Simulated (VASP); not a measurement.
Computed with PBE GGA, VASP's PBE PAW potentials (set 64) (plane waves; VASP).

VASP input:

**POSCAR**
```
BaTiO3
1
    3.9973051464     0.0000000000     0.0000000000
    0.0000000000     3.9973051464     0.0000000000
    0.0000000000     0.0000000000     4.2246223129
Ba Ti O
1 1 3
Direct
  0.0000000000   0.0000000000   0.0107824638
  0.5000000000   0.5000000000   0.5297439010
  0.5000000000   0.5000000000   0.9595045239
  0.0000000000   0.5000000000   0.4819845556
  0.5000000000   1.0000000000   0.4819845556
```

### KPOINTS
```
K-points
0
Gamma
 6 6 5
0 0 0
```

INCAR:
```
! general
SYSTEM  = BaTiO3
PREC    = Accurate
ENCUT   = 620
LREAL   = .False.
LASPH   = .True.

! electronic loop
EDIFF   = 1E-6
NELM    = 100
ALGO    = Normal
LMAXMIX = 4

! smearing
ISMEAR  = 0
SIGMA   = 0.05

! functional
GGA     = PE

! ions
IBRION  = 2
NSW     = 40
ISIF    = 3
EDIFFG  = -0.02

! output
LWAVE   = .False.
LCHARG  = .False.
```

POTCAR, in this order: Ba_sv Ti_sv O (PBE.64 set). Program: vasp_std.

Problem. Estimate the energy per atom (σ→0), volume per atom.

Solution. 
```yaml
energy per atom (σ→0): -8.011 eV/atom
volume_per_atom: 13.48 Å³/atom
```

**OSZICAR**
```
...
DAV:   1    -0.400541921110E+02   -0.66735E-03   -0.17846E-02  1672   0.138E+00    0.204E-01
DAV:   2    -0.400536721045E+02    0.52001E-03   -0.20363E-03  1760   0.424E-01    0.713E-02
DAV:   3    -0.400535994080E+02    0.72697E-04   -0.55090E-04  1744   0.144E-01    0.219E-02
DAV:   4    -0.400535956534E+02    0.37546E-05   -0.10738E-04  2208   0.644E-02    0.147E-02
DAV:   5    -0.400535970982E+02   -0.14448E-05   -0.10059E-05  2112   0.265E-02    0.897E-03
DAV:   6    -0.400535991498E+02   -0.20515E-05   -0.80188E-06  1856   0.145E-02    0.647E-03
DAV:   7    -0.400535992385E+02   -0.88693E-07   -0.11012E-06   992   0.738E-03
   3 F= -.40053599E+02 E0= -.40053599E+02  d E =-.738699E-04
```

The compound is BaTiO3 in the tetragonal perovskite structure. This run relaxes it. Symmetry was kept, so distortions that lower it aren't found.
